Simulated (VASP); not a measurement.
# C in VASP: a series of runs, part 2 of 3

VASP 6.6.1. Earlier steps stand in the parts before.

### 3 Single point, PBE+D3(BJ)

INCAR

```
SYSTEM = C
ALGO = Normal
EDIFF = 1E-6
ENCUT = 520
GGA = PE
GGA_COMPAT = .FALSE.
ISIF = 2
ISMEAR = -1
ISYM = -1
IVDW = 12
LASPH = .TRUE.
LCHARG = .FALSE.
LREAL = Auto
LWAVE = .FALSE.
NBANDS = 61
NELM = 120
PREC = Accurate
SIGMA = 0.5817
```

KPOINTS

```
explicit points
1
Reciprocal
  0.25000000   0.25000000   0.25000000 1
```

POSCAR

```
C
1.0
    5.9111080000      0.1283830000     -0.2596240000
    0.1283830000      5.8482670000     -0.1913210000
   -0.2596240000     -0.1913210000      6.0554800000
C
22
Direct
    0.7647167256      0.2204620059     -0.0426126704
    0.4889709822     -0.0163334184      0.0746670250
    0.9336889253      0.7596364166      0.9845410194
    0.2905119630      0.3709036555      0.4251776137
    0.4028677893      0.3595229871      1.0468625847
    0.1881033986      0.7611676273      0.3340657567
    0.0196151588      0.2378277771      0.6808745160
    0.6613173170      0.0189110162     -0.0033473942
    0.0805224525      0.4372662586      0.5779529912
    0.8307649233      0.0243456491      0.5881996714
    0.8866032417      0.3943348077      1.1512433382
    0.5087905971      0.6555364810      0.8277890679
    0.2646365152      0.7929016983      0.7464453250
    0.2682486823      0.3029046628     -0.1790869066
    0.2756238979      0.8771236806      0.5330878409
    0.3053147537      0.8414200947      0.9643928097
    0.2692443014      0.3519472593      0.2068614188
    0.1562725249     -0.2265378867      1.0960202400
    0.0911796549      0.2477157651      0.0806176644
    0.3645108323      0.3385546869      0.6442376792
    0.8621748050      0.1723362205      0.7949666764
    0.8038365113      0.6733885187      1.1022250284
```

Potentials or basis: VASP PAW PBE potentials, release 64 (C).

Run with:

```bash
> cat potpaw_PBE.64/C/POTCAR > POTCAR
> mpirun -np 1 vasp_std > vasp.out
```

OUTCAR:

```text
SYSTEM = C
   EDIFF = 1E-6
   ENCUT = 520
   GGA = PE
   ISIF = 2
   ISMEAR = -1
   ISYM = -1
   IVDW = 12
   LASPH = .TRUE.
   LREAL = Auto
   NELM = 120
   PREC = Accurate
 IVDW          = 12

 ion  position               nearest neighbor table
   1  0.765  0.220  0.957-  21 1.20   8 1.40  11 1.64  19 2.02
   2  0.489  0.984  0.075-   8 1.19  16 1.48
   3  0.934  0.760  0.985-  22 1.24  18 1.43
   4  0.291  0.371  0.425-  17 1.32  20 1.38   9 1.63
   5  0.403  0.360  0.047-  17 1.31  14 1.55  19 2.02
   6  0.188  0.761  0.334-  15 1.41  18 1.45
   7  0.020  0.238  0.681-  21 1.29   9 1.43  14 1.68  10 1.75
   8  0.661  0.019  0.997-   2 1.19   1 1.40  21 2.05
   9  0.081  0.437  0.578-   7 1.43   4 1.63  20 1.77  14 1.95
  10  0.831  0.024  0.588-  21 1.48   7 1.75
  11  0.887  0.394  0.151-  19 1.53   1 1.64  22 1.72
  12  0.509  0.656  0.828-  13 1.67  16 1.81
  13  0.265  0.793  0.746-  16 1.34  15 1.42  12 1.67
  14  0.268  0.303  0.821-  20 1.29   5 1.55   7 1.68   9 1.95  19 2.02
  15  0.276  0.877  0.533-   6 1.41  13 1.42
  16  0.305  0.841  0.964-  18 1.33  13 1.34   2 1.48  12 1.81
  17  0.269  0.352  0.207-   5 1.31   4 1.32  19 1.39
  18  0.156  0.773  0.096-  16 1.33   3 1.43   6 1.45
  19  0.091  0.248  0.081-  17 1.39  11 1.53   5 2.02  14 2.02   1 2.02
  20  0.365  0.339  0.644-  14 1.29   4 1.38   9 1.77
  21  0.862  0.172  0.795-   1 1.20   7 1.29  10 1.48   8 2.05
  22  0.804  0.673  0.102-   3 1.24  11 1.72

IMPORTANT INFORMATION: All symmetrisations will be switched off!
NOSYMM: (Re-)initialisation of all symmetry stuff for point group C_1.

----------------------------------------------------------------------------------------

                                     Primitive cell

  volume of cell :     208.6387

  direct lattice vectors                    reciprocal lattice vectors
     5.911108000  0.128383000 -0.259624000     0.169563242 -0.003488083  0.007159687
     0.128383000  5.848267000 -0.191321000    -0.003488083  0.171239496  0.005260710
    -0.259624000 -0.191321000  6.055480000     0.007159687  0.005260710  0.165612852

  length of vectors
     5.918199439  5.852803843  6.064061871     0.169750172  0.171355790  0.165850996

  position of ions in fractional coordinates (direct lattice)
     0.764716726  0.220462006  0.957387330
     0.488970982  0.983666582  0.074667025
     0.933688925  0.759636417  0.984541019
     0.290511963  0.370903656  0.425177614
     0.402867789  0.359522987  0.046862585
     0.188103399  0.761167627  0.334065757
[... 14 lines left out ...]
     0.862174805  0.172336221  0.794966676
     0.803836511  0.673388519  0.102225028

  ion indices of the primitive-cell ions
   primitive index   ion index
                 1           1
                 2           2
                 3           3
                 4           4
                 5           5
                 6           6
[... 14 lines left out ...]
                21          21
                22          22

----------------------------------------------------------------------------------------

 KPOINTS: explicit points

Read explicit list of k-points.

 Found      1 k-points:

 Following reciprocal coordinates:
            Coordinates               Weight
  0.250000  0.250000  0.250000      1.000000
   k-points           NKPTS =      1   k-points in BZ     NKDIM =      1   number of bands    NBANDS=     61
   number of dos      NEDOS =    301   number of ions     NIONS =     22
   total plane-waves  NPLWV = 110592
   dimension x,y,z NGX =    48 NGY =   48 NGZ =   48
   dimension x,y,z NGXF=    96 NGYF=   96 NGZF=   96
   ions per type =              22
   NGX,Y,Z   is equivalent  to a cutoff of  13.48, 13.63, 13.16 a.u.
   NGXF,Y,Z  is equivalent  to a cutoff of  26.97, 27.27, 26.32 a.u.
 SYSTEM =  C
   PREC   = accura    normal or accurate (medium, high low for compatibility)
   ISTART =      0    job   : 0-new  1-cont  2-samecut
   ICHARG =      2    charge: 1-file 2-atom 10-const
   ISPIN  =      1    spin polarized calculation?
   LNONCOLLINEAR =      F non collinear calculations
   LSORBIT =      F    spin-orbit coupling
   LASPH  =      T    aspherical Exc in radial PAW
   ENCUT  =  520.0 eV  38.22 Ry    6.18 a.u.  11.00 10.88 11.28*2*pi/ulx,y,z
   NELM   =    120;   NELMIN=  2; NELMDL= -5     # of ELM steps
   EDIFF  = 0.1E-05   stopping-criterion for ELM
   LREAL  =      T    real-space projection
   EDIFFG = 0.1E-04   stopping-criterion for IOM
   NSW    =      0    number of steps for IOM
   IBRION =     -1    ionic relax: 0-MD 1-quasi-New 2-CG
   NFREE  =      0    steps in history (QN), initial steepest desc. (CG)
   ISIF   =      2    stress and relaxation
   ISYM   =     -1    0-nonsym 1-usesym 2-fastsym
   POTIM  = 0.5000    time-step for ionic-motion
   TEBEG  =    0.0;   TEEND  =   0.0 temperature during run
   PSTRESS=    0.0 pullay stress
   NELECT =      88.0000    total number of electrons
   NUPDOWN=      -1.0000    fix difference up-down
   EMIN   =  10.00;   EMAX   =-10.00  energy-range for DOS
   EFERMI =   0.00;   METHOD = LEGACY
   ISMEAR =    -1;   SIGMA  =   0.58  broadening in eV -4-tet -1-fermi 0-gaus
   EFERMI_NEDOS =   21; number of points for ismear=-14 and -15
   IALGO  =     38    algorithm
   IMIX   =      4    mixing-type and parameters
     AMIX     =   0.40;   BMIX     =  1.00
     AMIX_MAG =   1.60;   BMIX_MAG =  1.00
  volume/ion in A,a.u.               =       9.48        64.00
  Fermi-wavevector in a.u.,A,eV,Ry     =   1.227733  2.320080 20.508461  1.507329
  Thomas-Fermi vector in A             =   2.362686
   LORBIT       =      0    0 simple, 1 ext, 2 COOP (PROOUT), +10 PAW based schemes
   GGA     = PE    functional components
   LHFCALC =     F    Hartree Fock is set to
   AEXX    =    0.0000 exact exchange contribution
   IVDW    =    12    specifies the selected vdW correction
   LEPSILON=     F    determine dielectric tensor
   LRPA    =     F    only Hartree local field effects (RPA)
 non-spin polarized calculation
  energy-cutoff  :      520.00
  volume of cell :      208.64
 maximum number of plane-waves:      5622
 NGX is ok and might be reduce to    48
   NGX = 21   NGY = 21   NGZ = 23

 number of electron      88.0000001 magnetization

 Free energy of the ion-electron system (eV)
  ---------------------------------------------------
  ext. energy  EPLUGINS =         0.00000000
  ---------------------------------------------------
  free energy    TOTEN  =      -154.76120264 eV

  energy without entropy =     -147.87733119  energy(sigma->0) =     -151.31926692

 E-fermi :   3.5157     XC(G=0): -10.1767

 val. band max:        3.4132176773   @ k =   0.2500   0.2500   0.2500
 cond. band min:       3.6268377217   @ k =   0.2500   0.2500   0.2500
 fundamental gap:      0.2136200444
 Fermi energy:         3.5157063351

 k-point     1 :       0.2500    0.2500    0.2500
  band No.  band energies     occupation
      1     -16.4596      2.00000
      2     -15.3664      2.00000
      3     -15.0522      2.00000
      4     -14.5057      2.00000
      5     -13.2101      2.00000
      6     -12.5475      2.00000
[... 48 lines left out ...]
     55       7.1135      0.00411
     56       7.2590      0.00320
 [bands above 56 left out]

------------------------ aborting loop because EDIFF is reached ----------------------------------------

 Edisp (eV)   -3.22576

 E8    (eV) :    -0.9312

  FORCE on cell =-STRESS in cart. coord.  units (eV):
  Direction    XX          YY          ZZ          XY          YZ          ZX
  --------------------------------------------------------------------------------------
  -------------------------------------------------------------------------------------
  Total      48.65021     8.06549    29.51309    15.13527   -12.49045   -31.94575
  in kB     373.59443    61.93645   226.63672   116.22666   -95.91659  -245.31762
  external pressure =      220.72 kB  Pullay stress =        0.00 kB

 VOLUME and BASIS-vectors are now :
 -----------------------------------------------------------------------------
  energy-cutoff  :      520.00
  volume of cell :      208.64
      direct lattice vectors                 reciprocal lattice vectors
     5.911108000  0.128383000 -0.259624000     0.169563242 -0.003488083  0.007159687
     0.128383000  5.848267000 -0.191321000    -0.003488083  0.171239496  0.005260710
    -0.259624000 -0.191321000  6.055480000     0.007159687  0.005260710  0.165612852

 POSITION                                       TOTAL-FORCE (eV/Angst)
 -----------------------------------------------------------------------------------
      4.30007      1.20433      5.55672        -5.781787      2.331291     13.075068
      2.99726      5.80123      0.13700        -7.869538     -3.443698      1.019254
      5.36105      4.37406      5.57413         3.333876      2.309381     -1.088230
      1.65448      2.12509      2.42827        -1.406096      0.890286      6.312627
      2.41539      2.14534      0.11040         1.246034      0.912254     -6.025387
      1.12289      4.41175      1.82847         2.252280      3.365535      1.420947
[... 14 lines left out ...]
      4.91214      0.96646      4.55709         1.393138     -3.461045    -12.821190
      4.81148      4.02180      0.28149        -4.040180     -7.638601      2.863114
 -----------------------------------------------------------------------------------
    total drift:                                0.006618      0.015461      0.000503

  FREE ENERGIE OF THE ION-ELECTRON SYSTEM (eV)
  ---------------------------------------------------
  free  energy   TOTEN  =      -157.9869669159 eV

  energy  without entropy=     -151.1030954629  energy(sigma->0) =     -154.54503119
```

Wall time 23 s (1 thread of Intel Xeon 6975P-C (Granite Rapids), shared host); peak memory 0.3 GiB.

Results:

| Item | Value |
| --- | --- |
| Free energy | -157.9870 eV |
| Pressure | 22.1 GPa |
| Largest force | 14.485 eV/Å |
| Dispersion energy per atom | -0.147 eV |

Forces on the atoms (eV/Å):
```
C    -5.782   2.331  13.075
C    -7.870  -3.444   1.019
C     3.334   2.309  -1.088
C    -1.406   0.890   6.313
C     1.246   0.912  -6.025
C     2.252   3.366   1.421
C     2.539   1.417  -3.027
C     6.538   2.983  -1.284
C     0.525  -0.370  -1.549
C     1.396   1.461   1.490
C    -1.872  -1.131  -4.047
C    -1.325  -0.619   0.001
C     2.527  -0.125  -5.839
C    -0.095  -1.499   4.091
C    -2.784  -3.606  -2.253
C     4.701   2.676   2.960
C     1.106  -1.993   1.885
C    -3.651   0.050   4.377
C    -3.255   2.987   4.249
C     4.521   2.503  -5.812
C     1.393  -3.461 -12.821
C    -4.040  -7.639   2.863
```

Caveat: the atoms stand as in a frame of molecular dynamics.

### 4 Single point, PBE+D3(BJ)

INCAR

```
  PREC = Accurate
  ENCUT = 520
  EDIFF = 1E-6
  ISMEAR = -1
  SIGMA = 0.5817
  LREAL = Auto
  LASPH = T
  NELM = 120
  ALGO = Normal
  ISIF = 2
  LWAVE = F
  LCHARG = F
  GGA = PE
  IVDW = 12
  ISYM = -1
  NBANDS = 61
  GGA_COMPAT = F
```

KPOINTS is that of step 3.

POSCAR

```
C
1.0
    5.9111080000      0.1283830000     -0.2596240000
    0.1283830000      5.8482670000     -0.1913210000
   -0.2596240000     -0.1913210000      6.0554800000
C
22
Direct
    0.7602711075      0.1567124872     -0.3777507290
    0.2375035083     -0.2829898669      0.4571642061
    0.6733831805      0.7671420001      1.3580589498
    0.3192340988      0.0533565820      0.6452651265
   -0.1281165894      0.0552839177      0.8705532564
    0.0658945767      0.8501868998      0.8178230993
   -0.0163870314      0.5414159755      0.3764216510
    0.4959078582     -0.1255491000      0.4699509209
    0.1258469725      0.5217680302      0.5461520929
    1.1733479765     -0.1008072712      0.6017535764
    1.0695808010      0.1617318417      0.9896090060
    0.1321032745      0.5142370202      1.0242273976
    0.6701415312      1.3799152332      0.6523303829
    0.5683312778      0.4044336728      0.1728883746
    0.0752183556      0.6379751904      0.7777400870
    0.1265126434      0.7290703062      1.1900099048
    0.5056611805      0.0624240063     -0.1181284057
   -0.1661624661     -0.2717110958      1.2292300854
    0.3064001415      0.1459432113      0.0465941315
    0.4408468285      0.2748516062      1.3076390808
    0.4376836386      0.1281708152      0.5027586493
    0.7031674228      0.2257563055      1.1352642666
```

Potentials or basis: VASP PAW PBE potentials, release 64 (C).

Run with:

```bash
> cat potpaw_PBE.64/C/POTCAR > POTCAR
> mpirun -np 1 vasp_std > vasp.out
```

OUTCAR:

```text
PREC = Accurate
   ENCUT = 520
   EDIFF = 1E-6
   ISMEAR = -1
   LREAL = Auto
   LASPH = T
   NELM = 120
   ISIF = 2
   GGA = PE
   IVDW = 12
   ISYM = -1
 IVDW          = 12

 ion  position               nearest neighbor table
   1  0.760  0.157  0.622-  13 1.40   5 1.72  21 1.99
   2  0.238  0.717  0.457-  10 1.40   9 1.50  16 1.70   8 1.81   7 1.87
   3  0.673  0.767  0.358-  18 1.28   8 1.40
   4  0.319  0.053  0.645-  21 1.27  10 1.28  17 1.73   8 1.81
   5  0.872  0.055  0.871-  11 1.46   6 1.66   1 1.72
   6  0.066  0.850  0.818-  15 1.25  10 1.55   5 1.66  11 2.04
   7  0.984  0.541  0.376-   9 1.28  18 1.64   2 1.87  16 1.90
   8  0.496  0.874  0.470-   3 1.40  21 1.51   4 1.81   2 1.81
   9  0.126  0.522  0.546-   7 1.28   2 1.50  15 1.57
  10  0.173  0.899  0.602-   4 1.28   2 1.40   6 1.55  15 2.05
  11  0.070  0.162  0.990-  19 1.41   5 1.46   6 2.04
  12  0.132  0.514  0.024-  16 1.56  15 1.70
  13  0.670  0.380  0.652-   1 1.40
  14  0.568  0.404  0.173-  22 1.31  20 1.43
  15  0.075  0.638  0.778-   6 1.25   9 1.57  12 1.70  10 2.05
[... 155 lines left out ...]
 fundamental gap:      0.4091062880
 Fermi energy:         3.9058692837

 k-point     1 :       0.2500    0.2500    0.2500
  band No.  band energies     occupation
      1     -16.6274      2.00000
      2     -15.3281      2.00000
      3     -13.8850      2.00000
      4     -13.5193      2.00000
      5     -12.4108      2.00000
      6     -11.6586      2.00000
[... 48 lines left out ...]
     55       7.2058      0.00685
     56       7.2519      0.00633
 [bands above 56 left out]

------------------------ aborting loop because EDIFF is reached ----------------------------------------

 Edisp (eV)   -3.11336

 E8    (eV) :    -0.8921

  FORCE on cell =-STRESS in cart. coord.  units (eV):
  Direction    XX          YY          ZZ          XY          YZ          ZX
  --------------------------------------------------------------------------------------
  -------------------------------------------------------------------------------------
  Total       4.30451     9.24475    -3.64946     8.32823     0.77524   -11.10510
  in kB      33.05514    70.99219   -28.02490    63.95409     5.95318   -85.27822
  external pressure =       25.34 kB  Pullay stress =        0.00 kB

 VOLUME and BASIS-vectors are now :
 -----------------------------------------------------------------------------
  energy-cutoff  :      520.00
  volume of cell :      208.64
      direct lattice vectors                 reciprocal lattice vectors
     5.911108000  0.128383000 -0.259624000     0.169563242 -0.003488083  0.007159687
     0.128383000  5.848267000 -0.191321000    -0.003488083  0.171239496  0.005260710
    -0.259624000 -0.191321000  6.055480000     0.007159687  0.005260710  0.165612852

 POSITION                                       TOTAL-FORCE (eV/Angst)
 -----------------------------------------------------------------------------------
      4.35261      0.89505      3.54065         0.113952      2.738399      3.946366
      1.37727      4.13629      2.56951         1.708392      1.214707     -3.937776
      3.98597      4.50440      1.84662        -3.474992      2.753771      1.672202
      1.72635      0.22957      3.81430         1.244564      3.138282      8.489989
      4.93488      0.26869      5.03468         3.913177      0.261496     -2.500951
      0.28633      4.82411      4.77254        -2.371067      6.642350     -4.018677
[... 14 lines left out ...]
      2.47312      0.70958      2.90629         7.536835      3.392886     -9.085270
      4.15036      1.38468      0.59334         1.050164     -1.416936     -0.451013
 -----------------------------------------------------------------------------------
    total drift:                               -0.037790     -0.015761     -0.032296

  FREE ENERGIE OF THE ION-ELECTRON SYSTEM (eV)
  ---------------------------------------------------
  free  energy   TOTEN  =      -156.1532842049 eV

  energy  without entropy=     -149.0645021397  energy(sigma->0) =     -152.60889317
```

OSZICAR:

```text
N       E                     dE             d eps       ncg     rms          rms(c)
DAV:   1     0.332803812369E+03    0.33280E+03   -0.43669E+04   122   0.133E+03
DAV:   2    -0.130677109658E+03   -0.46348E+03   -0.44116E+03   164   0.267E+02
DAV:   3    -0.160927964024E+03   -0.30251E+02   -0.29399E+02   156   0.658E+01
DAV:   4    -0.161766720866E+03   -0.83876E+00   -0.82792E+00   164   0.111E+01
DAV:   5    -0.161794394454E+03   -0.27674E-01   -0.27498E-01   156   0.201E+00    0.188E+01
DAV:   6    -0.154708268696E+03    0.70861E+01   -0.17048E+01   148   0.176E+01    0.109E+01
DAV:   7    -0.153390544482E+03    0.13177E+01   -0.72221E+00   148   0.102E+01    0.632E+00
DAV:   8    -0.153038130237E+03    0.35241E+00   -0.19048E+00   132   0.535E+00    0.235E+00
DAV:   9    -0.153039054337E+03   -0.92410E-03   -0.26666E-01   148   0.218E+00    0.117E+00
DAV:  10    -0.153039515477E+03   -0.46114E-03   -0.49024E-02   140   0.893E-01    0.453E-01
DAV:  11    -0.153039662333E+03   -0.14686E-03   -0.94100E-03   148   0.409E-01    0.152E-01
DAV:  12    -0.153039737426E+03   -0.75093E-04   -0.19483E-03   148   0.182E-01    0.831E-02
DAV:  13    -0.153039843524E+03   -0.10610E-03   -0.54462E-04   140   0.925E-02    0.420E-02
DAV:  14    -0.153039902907E+03   -0.59384E-04   -0.11439E-04   140   0.439E-02    0.177E-02
DAV:  15    -0.153039920858E+03   -0.17951E-04   -0.27211E-05   148   0.204E-02    0.898E-03
DAV:  16    -0.153039927095E+03   -0.62367E-05   -0.75414E-06   132   0.109E-02    0.360E-03
DAV:  17    -0.153039928088E+03   -0.99305E-06   -0.15852E-06    84   0.482E-03
   1 F= -.15615328E+03 E0= -.15260889E+03  d E =-.708878E+01
```

stdout:

```text
POSCAR found type information on POSCAR C
 POSCAR found :  1 types and      22 ions
 scaLAPACK will be used
 LDA part: xc-table for (Slater+PW92), standard interpolation
 POSCAR, INCAR and KPOINTS ok, starting setup
 FFT: planning ... GRIDC
 FFT: planning ... GRID_SOFT
 FFT: planning ... GRID
 WAVECAR not read
 entering main loop
```

Wall time 23 s (1 thread of Intel Xeon 6975P-C (Granite Rapids), shared host); peak memory 0.29 GiB.

Results:

```yaml
Free_energy: -156.1533 eV
Pressure: 2.5 GPa
Largest_force: 13.178 eV/Å
Dispersion_energy_per_atom: -0.142 eV
```

Forces in eV/Å, atoms in the order of the input:
```
C     0.114   2.738   3.946
C     1.708   1.215  -3.938
C    -3.475   2.754   1.672
C     1.245   3.138   8.490
C     3.913   0.261  -2.501
C    -2.371   6.642  -4.019
C    -3.899   0.460  -5.431
C     2.514  -3.740  -4.067
C     2.542   0.929   5.395
C    -6.578  -0.043   3.604
C     0.709   2.242   0.024
C    -0.659   2.107  -3.297
C     1.174  -2.573  -0.578
C    -1.265   1.485   2.087
C     0.784 -12.438   4.283
C    -2.204  -2.849   1.110
C    -5.301   1.042   2.946
C     4.293  -2.081   1.369
C     0.156  -0.744   0.255
C    -1.987  -2.522  -1.815
C     7.537   3.393  -9.085
C     1.050  -1.417  -0.451
```

Caveat: the atoms stand as in a frame of molecular dynamics.

(Continued in part 3 of 3.)
